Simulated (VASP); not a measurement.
Data:

```
CELL_PARAMETERS angstrom
      0.00000     2.94123     2.94123
      2.94123     0.00000     2.94123
      2.94123     2.94123     0.00000
ATOMIC_POSITIONS crystal
  Eu 0.00188 0.99017 0.99582
  S  0.49812 0.50983 0.50418
```

Method: PBE GGA, VASP's PBE PAW potentials (set 64) (plane waves; VASP 6.6.1). Run with 300 eV cut-off, 6×6×6 Γ-centred mesh, Fermi-Dirac smearing of 0.10 eV, potentials Eu S.

At this cut-off the stress carries a Pulay error, which pulls relaxed volumes low. The run has a spin-polarised start. Other spin orders were not tried in this run.

Q: Give the stress tensor in GPa (positive for a compressed cell).

A: 
```
-2.22  -0.02  -0.05
-0.02  -2.71  -0.01
-0.05  -0.01  -2.56
```
The pressure is its mean diagonal, -2.50 GPa.

The structure comes from a computed database's EuS entry; how it stands against other phases isn't given here. The cell was not relaxed at this level, atoms are displaced from their ideal sites.
